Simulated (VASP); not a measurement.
VASP ran on this input.

**INCAR**
```
SYSTEM = MoSi2
PREC = Accurate
ENCUT = 400
EDIFF = 1E-6
NELM = 100
ALGO = Normal
LREAL = .FALSE.
LASPH = .TRUE.
ISMEAR = 1
SIGMA = 0.1
LMAXMIX = 4
LWAVE = .FALSE.
LCHARG = .FALSE.
ISIF = 2
METAGGA = R2SCAN
LEPSILON = .TRUE.
```

File KPOINTS:
```
Automatic mesh
0
Gamma
10 10 10
0 0 0
```

POSCAR:
```
MoSi2
1
   -1.6371000000     1.6371000000     4.0035000000
    1.6371000000    -1.6371000000     4.0035000000
    1.6371000000     1.6371000000    -4.0035000000
Si Mo
2 1
Direct
  0.6650000000   0.6650000000   0.0000000000
  0.3350000000   0.3350000000   0.0000000000
  0.0000000000   0.0000000000   0.0000000000
```

POTCAR, in this order: Si Mo_sv (PBE.64 set). Program: vasp_std.

The resulting files:

standard output:
```
 POSCAR found type information on POSCAR SiMo
 POSCAR found :  2 types and       3 ions
 Reading from existing POTCAR
 Reading from existing POTCAR

 -----------------------------------------------------------------------------
|                                                                             |
|               ----> ADVICE to this user running VASP <----                  |
|                                                                             |
|     You enforced a specific xc type in the INCAR file but a different       |
|     type was found in the POTCAR file.                                      |
|     I HOPE YOU KNOW WHAT YOU ARE DOING!                                     |
|                                                                             |
 -----------------------------------------------------------------------------

 LDA part: xc-table for (None), standard interpolation
 POSCAR, INCAR and KPOINTS ok, starting setup
 WAVECAR not read
 entering main loop
       N       E                     dE             d eps       ncg     rms          rms(c)
DAV:   1     0.728661852149E+02    0.72866E+02   -0.10189E+04  3148   0.117E+03
DAV:   2    -0.496540172963E+02   -0.12252E+03   -0.12078E+03  3795   0.304E+02
DAV:   3    -0.521509455383E+02   -0.24969E+01   -0.24363E+01  4082   0.394E+01
DAV:   4    -0.521627982834E+02   -0.11853E-01   -0.11850E-01  3487   0.318E+00
DAV:   5    -0.521628948273E+02   -0.96544E-04   -0.96540E-04  4068   0.263E-01    0.213E+01
DAV:   6    -0.449119137917E+02    0.72510E+01   -0.70327E+00  3494   0.249E+01    0.429E+00
DAV:   7    -0.448854771779E+02    0.26437E-01   -0.48510E-01  3432   0.488E+00    0.327E+00
DAV:   8    -0.448954776368E+02   -0.10000E-01   -0.62766E-02  3683   0.223E+00    0.850E-01
DAV:   9    -0.448981969666E+02   -0.27193E-02   -0.81060E-03  3711   0.761E-01    0.289E-01
DAV:  10    -0.448984245425E+02   -0.22758E-03   -0.75564E-04  3823   0.227E-01    0.605E-02
DAV:  11    -0.448985627577E+02   -0.13822E-03   -0.30208E-04  3662   0.150E-01    0.579E-02
DAV:  12    -0.448985650774E+02   -0.23197E-05   -0.25227E-05  3788   0.375E-02    0.179E-02
DAV:  13    -0.448985662308E+02   -0.11533E-05   -0.44951E-06  3648   0.157E-02    0.273E-03
DAV:  14    -0.448985664680E+02   -0.23726E-06   -0.51209E-07  1908   0.517E-03
   1 F= -.44898566E+02 E0= -.44898495E+02  d E =-.214337E-03

 -----------------------------------------------------------------------------
|                                                                             |
|     EEEEEEE  RRRRRR   RRRRRR   OOOOOOO  RRRRRR      ###     ###     ###     |
|     E        R     R  R     R  O     O  R     R     ###     ###     ###     |
|     E        R     R  R     R  O     O  R     R     ###     ###     ###     |
|     EEEEE    RRRRRR   RRRRRR   O     O  RRRRRR       #       #       #      |
|     E        R   R    R   R    O     O  R   R                               |
|     E        R    R   R    R   O     O  R    R      ###     ###     ###     |
|     EEEEEEE  R     R  R     R  OOOOOOO  R     R     ###     ###     ###     |
|                                                                             |
|     You have switched on METAGGA and linear-response routines. This         |
|     combination is currently not supported. If you have selected            |
|     LEPSILON=.TRUE., you can try using LCALCEPS=.TRUE. instead. In all      |
|     other cases, VASP will stop. SOOO sorry...                              |
|                                                                             |
|       ---->  I REFUSE TO CONTINUE WITH THIS SICK JOB ... BYE!!! <----       |
|                                                                             |
 -----------------------------------------------------------------------------
```

Task: From input and log, find the fault in this run and mend it.

Result: The cause: LEPSILON was set with a meta-GGA. VASP stops with an error: You have switched on METAGGA and linear-response routines. This combination is currently not supported. If you have selected LEPSILON=.TRUE., you can try using LCALCEPS=.TRUE. instead. In all other cases, VASP will stop. SOOO sorry... ----> I REFUSE TO CONTINUE WITH THIS SICK JOB ... BYE!!! <---- To mend it, take LEPSILON out. For an insulator one could use a GGA with LEPSILON, or finite fields (LCALCEPS) with the meta-GGA, but MoSi2 is a metal in PBE, so it has no finite static electronic dielectric constant for either to give. The plain static run on this cell (PBE GGA, plane waves, VASP's PBE PAW potentials (set 64)) converges, and its OSZICAR ends with
```
   1 F= -.23191858E+02 E0= -.23191851E+02  d E =-.203572E-04
```

The compound is MoSi2 in the MoSi2 type structure. The cell was not relaxed at this level.
